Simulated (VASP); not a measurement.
These are PBE GGA, VASP's PBE PAW potentials (set 64) (plane waves; VASP) values and carry that method's errors.

The input files of a VASP run:

KPOINTS:
```
Automatic mesh
0
Gamma
14 14 14
0 0 0
```

**INCAR**
```
! general
SYSTEM =NbC
PREC   =Accurate
ENCUT  =620
LREAL  =.FALSE.
LASPH  =.TRUE.

! electronic loop
EDIFF  =1E-6
NELM   =100
ALGO   =Normal
LMAXMIX=4

! smearing
ISMEAR =1
SIGMA  =0.1

! functional
GGA    =PE

! ions
IBRION =2
NSW    =40
ISIF   =3
EDIFFG =-0.02
PSTRESS=200

! output
LWAVE  =.FALSE.
LCHARG =.FALSE.
```

POSCAR:
```
NbC
1
    0.0000000000     2.1981046161     2.1981046161
    2.1981046161    -0.0000000000     2.1981046161
    2.1981046161     2.1981046161     0.0000000000
Nb C
1 1
Direct
  0.0000000000   0.0000000000   0.0000000000
  0.5000000000   0.5000000000   0.5000000000
```

POTCAR, in this order: Nb_sv C (PBE.64 set). Program: vasp_std.

The resulting files:

### OUTCAR
```
 ion  position               nearest neighbor table
   1  0.000  0.000  0.000-   2 2.20   2 2.20   2 2.20   2 2.20   2 2.20   2 2.20
   2  0.500  0.500  0.500-   1 2.20   1 2.20   1 2.20   1 2.20   1 2.20   1 2.20
  LATTYP: Found a face centered cubic cell.
 ALAT       =     4.3962092322
 Subroutine PRICEL returns:
 Original cell was already a primitive cell.
 Subroutine GETGRP returns: Found 48 space group operations
The static configuration has the point symmetry O_h .
The dynamic configuration has the point symmetry O_h .
 Subroutine INISYM returns: Found 48 space group operations
 Subroutine IBZKPT returns following result:
 Found    104 irreducible k-points:

 Following reciprocal coordinates:
            Coordinates               Weight
  0.000000  0.000000  0.000000      1.000000
  0.071429  0.000000  0.000000      8.000000
  0.142857  0.000000  0.000000      8.000000
  0.214286  0.000000  0.000000      8.000000
  0.285714  0.000000  0.000000      8.000000
  0.357143  0.000000  0.000000      8.000000
  0.428571  0.000000  0.000000      8.000000
  0.500000  0.000000  0.000000      4.000000
  0.071429  0.071429  0.000000      6.000000
...
```

**OSZICAR**
```
       N       E                     dE             d eps       ncg     rms          rms(c)
DAV:   1     0.172897526426E+03    0.17290E+03   -0.10256E+04  2496   0.163E+03
DAV:   2    -0.122393283035E+02   -0.18514E+03   -0.17779E+03  2736   0.539E+02
DAV:   3    -0.235258685270E+02   -0.11287E+02   -0.10492E+02  3656   0.106E+02
DAV:   4    -0.241703635494E+02   -0.64450E+00   -0.63951E+00  3684   0.249E+01
DAV:   5    -0.242019625730E+02   -0.31599E-01   -0.31103E-01  3860   0.452E+00    0.139E+01
DAV:   6    -0.205593528455E+02    0.36426E+01   -0.18306E+01  3872   0.390E+01    0.399E+00
DAV:   7    -0.204712383384E+02    0.88115E-01   -0.60530E-01  3392   0.881E+00    0.250E+00
DAV:   8    -0.204733463550E+02   -0.21080E-02   -0.10904E-01  3264   0.353E+00    0.626E-01
DAV:   9    -0.204707124338E+02    0.26339E-02   -0.26942E-02  3564   0.118E+00    0.319E-01
DAV:  10    -0.204709225242E+02   -0.21009E-03   -0.14157E-03  3424   0.498E-01    0.112E-01
DAV:  11    -0.204708177987E+02    0.10473E-03   -0.66934E-04  3540   0.205E-01    0.255E-02
DAV:  12    -0.204708181143E+02   -0.31563E-06   -0.28456E-05  3852   0.799E-02    0.766E-03
DAV:  13    -0.204708175161E+02    0.59824E-06   -0.46656E-06  3088   0.167E-02
   1 F= -.17819300E+02 E0= -.17818997E+02  d E =-.178193E+02
       N       E                     dE             d eps       ncg     rms          rms(c)
DAV:   1    -0.204637713092E+02    0.70468E-02   -0.38106E-02  2668   0.320E+00    0.285E-01
DAV:   2    -0.204628541985E+02    0.91711E-03   -0.33027E-03  3116   0.894E-01    0.101E-01
DAV:   3    -0.204626628825E+02    0.19132E-03   -0.71753E-04  4392   0.289E-01    0.318E-02
DAV:   4    -0.204626813617E+02   -0.18479E-04   -0.62012E-05  4268   0.655E-02    0.235E-02
DAV:   5    -0.204627058250E+02   -0.24463E-04   -0.50941E-05  4412   0.608E-02    0.117E-02
DAV:   6    -0.204627066194E+02   -0.79443E-06   -0.13730E-06  2236   0.129E-02
   2 F= -.17819182E+02 E0= -.17818877E+02  d E =0.118424E-03
       N       E                     dE             d eps       ncg     rms          rms(c)
DAV:   1    -0.204694734182E+02   -0.67676E-02   -0.21555E-02  2640   0.241E+00    0.214E-01
DAV:   2    -0.204689577179E+02    0.51570E-03   -0.18965E-03  3128   0.675E-01    0.770E-02
DAV:   3    -0.204688467951E+02    0.11092E-03   -0.39807E-04  4476   0.214E-01    0.232E-02
DAV:   4    -0.204688523720E+02   -0.55769E-05   -0.36479E-05  4248   0.508E-02    0.178E-02
DAV:   5    -0.204688592009E+02   -0.68290E-05   -0.28883E-05  4504   0.441E-02    0.787E-03
DAV:   6    -0.204688590902E+02    0.11071E-06   -0.53907E-07  1772   0.793E-03
   3 F= -.17819315E+02 E0= -.17819012E+02  d E =-.148030E-04
```

OUTCAR:
```
------------------------ aborting loop because EDIFF is reached ----------------------------------------
  FORCE on cell =-STRESS in cart. coord.  units (eV):
  Direction    XX          YY          ZZ          XY          YZ          ZX
  --------------------------------------------------------------------------------------
  Total        2.6532144      2.6532144      2.6532144      0.0000000     -0.0000000      0.0000000
  in kB      200.2770447    200.2770447    200.2770447      0.0000000     -0.0000000      0.0000000
  external PRESSURE =       0.2770447 kB  Pullay stress =     200.0000000 kB
  volume of cell :       21.23
      direct lattice vectors                 reciprocal lattice vectors
     0.000000000  2.197559213  2.197559213    -0.227525155  0.227525155  0.227525155
     2.197559213  0.000000000  2.197559213     0.227525155 -0.227525155  0.227525155
     2.197559213  2.197559213 -0.000000000     0.227525155  0.227525155 -0.227525155
  FREE ENERGIE OF THE ION-ELECTRON SYSTEM (eV)
  ---------------------------------------------------
  free  energy   TOTEN  =       -20.4688590902 eV

  energy  without entropy=      -20.4679496087  energy(sigma->0) =      -20.46855593
  enthalpy is  TOTEN    =       -17.8193149046 eV   P V=        2.6495441857

 reached required accuracy - stopping structural energy minimisation
```
(Selected blocks of OUTCAR.)

### CONTCAR
```
NbC
   1.00000000000000
     0.0000000000000000    2.1975592126812309    2.1975592126812309
     2.1975592126812309    0.0000000000000000    2.1975592126812309
     2.1975592126812309    2.1975592126812309   -0.0000000000000000
  Nb              C
     1     1
Direct
     0.0000000000000000    0.0000000000000000    0.0000000000000000
     0.5000000000000000    0.5000000000000000    0.5000000000000000
```

OUTCAR:
```
 val. band max:       13.4129173403   @ k =   0.0714   0.0000   0.0000

 cond. band min:      13.4290577781   @ k =  -0.2143   0.2143   0.0714


 Fermi energy:        13.4211094922

 k-point     1 :       0.0000    0.0000    0.0000
  band No.  band energies     occupation
      1     -42.3362      2.00000
      2     -18.0002      2.00000
      3     -18.0002      2.00000
      4     -18.0002      2.00000
      5      -0.3885      2.00000
      6      11.9381      2.00000
      7      11.9381      2.00000
      8      11.9381      2.00000
      9      13.0596      2.00000
     10      13.0596      2.00000
     11      13.0596      2.00000
     12      13.7355     -0.00008

 k-point     2 :       0.0714    0.0000    0.0000
  band No.  band energies     occupation
      1     -42.3296      2.00000
      2     -18.0540      2.00000
      3     -18.0050      2.00000
      4     -18.0050      2.00000
      5      -0.2483      2.00000
      6      11.3327      2.00000
      7      11.6695      2.00000
      8      11.6695      2.00000
      9      12.4458      2.00000
     10      12.4458      2.00000
     11      13.4129      1.13814
     12      14.8922     -0.00000

 k-point     3 :       0.1429    0.0000    0.0000
  band No.  band energies     occupation
      1     -42.3112      2.00000
      2     -18.2022      2.00000
      3     -18.0185      2.00000
      4     -18.0185      2.00000
      5       0.1542      2.00000
      6      10.2436      2.00000
      7      10.6716      2.00000
      8      10.6716      2.00000
      9      12.6688      2.00000
     10      12.6688      2.00000
     11      13.8683     -0.00000
     12      16.4700      0.00000

 k-point     4 :       0.2143    0.0000    0.0000
  band No.  band energies     occupation
      1     -42.2844      2.00000
      2     -18.4106      2.00000
      3     -18.0379      2.00000
      4     -18.0379      2.00000
      5       0.7701      2.00000
      6       9.0617      2.00000
...
```

The compound is NbC in the rock salt structure. This run relaxes it under an external pressure of 20 GPa. Symmetry was kept, so distortions that lower it aren't found. The electron count is odd and the run is not spin-polarised, which forces a metal.
